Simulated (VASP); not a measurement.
Calculation: MS2 meta-GGA, VASP's PBE PAW potentials (set 64) (plane waves; VASP).

VASP ran on this input.

**KPOINTS**
```
Automatic
0
Gamma
  16 16 16
```

**INCAR**
```
SYSTEM = Pd
PREC = Accurate
ENCUT = 520
EDIFF = 1E-7
NELM = 100
ALGO = Normal
LREAL = .FALSE.
LASPH = .TRUE.
ISMEAR = 1
SIGMA = 0.1
METAGGA = MS2
LMIXTAU = .TRUE.
LMAXMIX = 4
LWAVE = .FALSE.
LCHARG = .FALSE.
ISIF = 2
```

POSCAR:
```
Pd
1
    0.0000000000     1.9782701117     1.9782701117
    1.9782701117     0.0000000000     1.9782701117
    1.9782701117     1.9782701117     0.0000000000
Pd
1
Direct
  0.0000000000   0.0000000000   0.0000000000
```

POTCAR, in this order: Pd (PBE.64 set). Program: vasp_std.

Output of the run:

**OSZICAR**
```
       N       E                     dE             d eps       ncg     rms          rms(c)
DAV:   1     0.284087549203E+02    0.28409E+02   -0.50429E+03  2634   0.100E+03
DAV:   2    -0.154848472920E+02   -0.43894E+02   -0.42547E+02  2763   0.187E+02
DAV:   3    -0.159205149404E+02   -0.43567E+00   -0.43293E+00  3017   0.223E+01
DAV:   4    -0.159223660765E+02   -0.18511E-02   -0.18510E-02  2986   0.126E+00
DAV:   5    -0.159223856663E+02   -0.19590E-04   -0.19589E-04  2905   0.112E-01    0.159E+01
DAV:   6    -0.293731472504E+01    0.12985E+02   -0.31772E+01  2610   0.599E+01    0.450E+00
DAV:   7    -0.310637977553E+01   -0.16907E+00   -0.33758E-01  2632   0.478E+00    0.241E+00
DAV:   8    -0.300819505554E+01    0.98185E-01   -0.17610E+00  2633   0.130E+01    0.174E+00
DAV:   9    -0.302699793590E+01   -0.18803E-01   -0.11487E+00  2636   0.122E+01    0.113E+00
DAV:  10    -0.302472837000E+01    0.22696E-02   -0.19790E-01  2640   0.461E+00    0.164E-01
DAV:  11    -0.302858161835E+01   -0.38532E-02   -0.12107E-02  2766   0.922E-01    0.212E-01
DAV:  12    -0.302803630961E+01    0.54531E-03   -0.11547E-02  2678   0.111E+00    0.102E-01
DAV:  13    -0.302794857621E+01    0.87733E-04   -0.63215E-05  2797   0.908E-02    0.675E-02
DAV:  14    -0.302806755085E+01   -0.11897E-03   -0.68456E-04  2635   0.308E-01    0.466E-03
DAV:  15    -0.302808228276E+01   -0.14732E-04   -0.31735E-05  2669   0.539E-02    0.946E-03
DAV:  16    -0.302808283680E+01   -0.55405E-06   -0.18196E-05  2685   0.466E-02    0.152E-03
DAV:  17    -0.302808288555E+01   -0.48746E-07   -0.52618E-07  2185   0.728E-03
   1 F= -.30280829E+01 E0= -.30279429E+01  d E =-.420090E-03
```

### OUTCAR
```
------------------------ aborting loop because EDIFF is reached ----------------------------------------
  FORCE on cell =-STRESS in cart. coord.  units (eV):
  Direction    XX          YY          ZZ          XY          YZ          ZX
  --------------------------------------------------------------------------------------
  Total       -0.9808144     -0.9808144     -0.9808144     -0.0000000      0.0000000     -0.0000000
  in kB     -101.4870587   -101.4870587   -101.4870587     -0.0000000      0.0000000     -0.0000000
  external PRESSURE =    -101.4870587 kB  Pullay stress =       0.0000000 kB
  volume of cell :       15.48
      direct lattice vectors                 reciprocal lattice vectors
     0.000000000  1.978270112  1.978270112    -0.252746072  0.252746072  0.252746072
     1.978270112  0.000000000  1.978270112     0.252746072 -0.252746072  0.252746072
     1.978270112  1.978270112  0.000000000     0.252746072  0.252746072 -0.252746072
 POSITION                                       TOTAL-FORCE (eV/Angst)
 -----------------------------------------------------------------------------------
      0.00000      0.00000      0.00000         0.000000      0.000000      0.000000
 -----------------------------------------------------------------------------------
    total drift:                               -0.000000      0.000000     -0.000000
  FREE ENERGIE OF THE ION-ELECTRON SYSTEM (eV)
  ---------------------------------------------------
  free  energy   TOTEN  =        -3.0280828855 eV

  energy  without entropy=       -3.0276627958  energy(sigma->0) =       -3.02794286
```
(Selected blocks of OUTCAR.)

The compound is Pd in the fcc structure. This cell is one point of a volume scan, at 1.06 of the reference volume.
